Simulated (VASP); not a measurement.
Input for VASP

File KPOINTS:
```
Automatic mesh
0
Gamma
6 6 6
0 0 0
```

POSCAR:
```
LiIn
1
    0.0000000000     3.4074950000     3.4074950000
    3.4074950000     0.0000000000     3.4074950000
    3.4074950000     3.4074950000     0.0000000000
Li In
2 2
Direct
  0.0000000000   0.0000000000   0.0000000000
  0.2500000000   0.2500000000   0.2500000000
  0.5000000000   0.5000000000   0.5000000000
  0.7500000000   0.7500000000   0.7500000000
```

INCAR:
```
SYSTEM = LiIn
PREC = Accurate
ENCUT = 520
EDIFF = 1E-6
NELM = 60
ALGO = Normal
LREAL = .FALSE.
LASPH = .TRUE.
ISMEAR = 1
SIGMA = 0.1
GGA = PE
LMAXMIX = 4
LWAVE = .FALSE.
LCHARG = .FALSE.
ISIF = 2
IMIX = 1
AMIX = 1.2
BMIX = 0.0001
```

POTCAR, in this order: Li_sv In_d (PBE.64 set). Program: vasp_std.

Question: Does this input run properly? What does VASP do?

Answer: There is a fault: simple mixing (IMIX = 1) with AMIX above 1 overshoots. Convergence was not reached. Against the sound run, the energy per atom (σ→0) falls by 1133.842 eV/atom; the pressure goes up by 4207.47 GPa.

File standard output:
```
...
DAV:  21    -0.281038709196E+04    0.17097E+04   -0.33597E+04  1152   0.638E+02    0.352E+02
DAV:  22    -0.455637654686E+04   -0.17460E+04   -0.67304E+04  1016   0.131E+03    0.262E+02
DAV:  23    -0.280408102041E+04    0.17523E+04   -0.33461E+04  1152   0.650E+02    0.246E+02
DAV:  24    -0.455576191415E+04   -0.17517E+04   -0.67403E+04  1016   0.130E+03    0.235E+02
DAV:  25    -0.280443594840E+04    0.17513E+04   -0.33547E+04  1152   0.644E+02    0.236E+02
DAV:  26    -0.453777161123E+04   -0.17333E+04   -0.67136E+04  1020   0.130E+03    0.215E+02
DAV:  27    -0.279605259019E+04    0.17417E+04   -0.33441E+04  1152   0.652E+02    0.205E+02
DAV:  28    -0.456070692892E+04   -0.17647E+04   -0.67418E+04  1012   0.125E+03    0.228E+02
DAV:  29    -0.280137834883E+04    0.17593E+04   -0.33412E+04  1152   0.641E+02    0.238E+02
DAV:  30    -0.454909617163E+04   -0.17477E+04   -0.67185E+04  1016   0.131E+03    0.250E+02
DAV:  31    -0.281178475330E+04    0.17373E+04   -0.33594E+04  1152   0.645E+02    0.252E+02
DAV:  32    -0.455489860801E+04   -0.17431E+04   -0.67357E+04  1008   0.132E+03    0.235E+02
DAV:  33    -0.280304169145E+04    0.17519E+04   -0.33458E+04  1152   0.640E+02    0.230E+02
DAV:  34    -0.456213635017E+04   -0.17591E+04   -0.67548E+04  1000   0.125E+03    0.235E+02
DAV:  35    -0.279606184213E+04    0.17661E+04   -0.33410E+04  1152   0.643E+02    0.235E+02
DAV:  36    -0.454367635920E+04   -0.17476E+04   -0.67207E+04  1012   0.127E+03    0.237E+02
DAV:  37    -0.280444402484E+04    0.17392E+04   -0.33481E+04  1152   0.642E+02    0.238E+02
DAV:  38    -0.455526103984E+04   -0.17508E+04   -0.67247E+04  1016   0.132E+03    0.216E+02
DAV:  39    -0.280549348068E+04    0.17498E+04   -0.33463E+04  1152   0.638E+02    0.216E+02
DAV:  40    -0.456464311750E+04   -0.17591E+04   -0.67459E+04  1008   0.128E+03    0.241E+02
DAV:  41    -0.280828344469E+04    0.17564E+04   -0.33590E+04  1152   0.639E+02    0.242E+02
DAV:  42    -0.455202930212E+04   -0.17437E+04   -0.67315E+04  1016   0.131E+03    0.226E+02
DAV:  43    -0.280577799076E+04    0.17463E+04   -0.33529E+04  1152   0.643E+02    0.228E+02
DAV:  44    -0.455793190406E+04   -0.17522E+04   -0.67277E+04  1024   0.132E+03    0.254E+02
DAV:  45    -0.280521777315E+04    0.17527E+04   -0.33427E+04  1152   0.643E+02    0.261E+02
DAV:  46    -0.454841786050E+04   -0.17432E+04   -0.67093E+04  1020   0.128E+03    0.231E+02
DAV:  47    -0.280657473946E+04    0.17418E+04   -0.33491E+04  1152   0.642E+02    0.222E+02
DAV:  48    -0.455198309521E+04   -0.17454E+04   -0.67452E+04  1012   0.129E+03    0.239E+02
DAV:  49    -0.278782922299E+04    0.17642E+04   -0.33301E+04  1152   0.641E+02    0.248E+02
DAV:  50    -0.455475287698E+04   -0.17669E+04   -0.67382E+04  1016   0.129E+03    0.243E+02
DAV:  51    -0.280685645675E+04    0.17479E+04   -0.33526E+04  1152   0.644E+02    0.233E+02
DAV:  52    -0.453189601543E+04   -0.17250E+04   -0.67069E+04  1000   0.131E+03    0.284E+02
DAV:  53    -0.278619465453E+04    0.17457E+04   -0.33363E+04  1152   0.654E+02    0.296E+02
DAV:  54    -0.454461766369E+04   -0.17584E+04   -0.67215E+04  1012   0.125E+03    0.235E+02
DAV:  55    -0.279995083812E+04    0.17447E+04   -0.33409E+04  1152   0.639E+02    0.219E+02
DAV:  56    -0.453700883836E+04   -0.17371E+04   -0.67209E+04  1012   0.133E+03    0.216E+02
DAV:  57    -0.278744041328E+04    0.17496E+04   -0.33330E+04  1152   0.647E+02    0.218E+02
DAV:  58    -0.452668513425E+04   -0.17392E+04   -0.67024E+04  1016   0.123E+03    0.206E+02
DAV:  59    -0.279956668268E+04    0.17271E+04   -0.33466E+04  1152   0.636E+02    0.213E+02
DAV:  60    -0.454530679526E+04   -0.17457E+04   -0.67232E+04  1012   0.135E+03

 -----------------------------------------------------------------------------
|                                                                             |
|           W    W    AA    RRRRR   N    N  II  N    N   GGGG   !!!           |
|           W    W   A  A   R    R  NN   N  II  NN   N  G    G  !!!           |
|           W    W  A    A  R    R  N N  N  II  N N  N  G       !!!           |
|           W WW W  AAAAAA  RRRRR   N  N N  II  N  N N  G  GGG   !            |
|           WW  WW  A    A  R   R   N   NN  II  N   NN  G    G                |
|           W    W  A    A  R    R  N    N  II  N    N   GGGG   !!!           |
|                                                                             |
|     The electronic self-consistency was not achieved in the given           |
|     number of steps (NELM). The forces and other quantities evaluated       |
|     might not be reliable so examine the results carefully. If you find     |
|     spurious results, we suggest increasing NELM, if you were close to      |
|     convergence or switching to a different ALGO or adjusting the           |
|     density mixing parameters otherwise.                                    |
|                                                                             |
 -----------------------------------------------------------------------------

   1 F= -.45453068E+04 E0= -.45453061E+04  d E =-.195287E-02
```

### OUTCAR
```
------------------------ aborting loop EDIFF was not reached (unconverged)  ----------------------------
  FORCE on cell =-STRESS in cart. coord.  units (eV):
  Direction    XX          YY          ZZ          XY          YZ          ZX
  --------------------------------------------------------------------------------------
  Total     2078.4911395   2078.4911395   2078.4911395     -0.0000000     -0.0000000     -0.0000000
  in kB    42084.5882511  42084.5882511  42084.5882511     -0.0000000     -0.0000000     -0.0000000
  external PRESSURE =   42084.5882511 kB  Pullay stress =       0.0000000 kB
  volume of cell :       79.13
      direct lattice vectors                 reciprocal lattice vectors
     0.000000000  3.407495000  3.407495000    -0.146735358  0.146735358  0.146735358
     3.407495000  0.000000000  3.407495000     0.146735358 -0.146735358  0.146735358
     3.407495000  3.407495000  0.000000000     0.146735358  0.146735358 -0.146735358
 POSITION                                       TOTAL-FORCE (eV/Angst)
 -----------------------------------------------------------------------------------
      0.00000      0.00000      0.00000        -0.000000      0.000000      0.000000
      1.70375      1.70375      1.70375        -0.000000     -0.000000      0.000000
      3.40749      3.40749      3.40749        -0.000000     -0.000000     -0.000000
      5.11124      5.11124      5.11124         0.000000      0.000000      0.000000
 -----------------------------------------------------------------------------------
    total drift:                               -0.000000      0.000000     -0.000000
  FREE ENERGIE OF THE ION-ELECTRON SYSTEM (eV)
  ---------------------------------------------------
  free  energy   TOTEN  =     -4545.3067952577 eV

  energy  without entropy=    -4545.3048423874  energy(sigma->0) =    -4545.30614430
```
(Selected blocks of OUTCAR.)

To mend it, remove IMIX, remove AMIX, remove BMIX.

The mended run (PBE GGA, plane waves, VASP's PBE PAW potentials (set 64)) converges, and its OSZICAR ends with
```
   1 F= -.99393549E+01 E0= -.99391531E+01  d E =-.605507E-03
```

The structure comes from a computed database's LiIn entry (Fd-3m); how it stands against other phases isn't given here. The cell was not relaxed at this level.
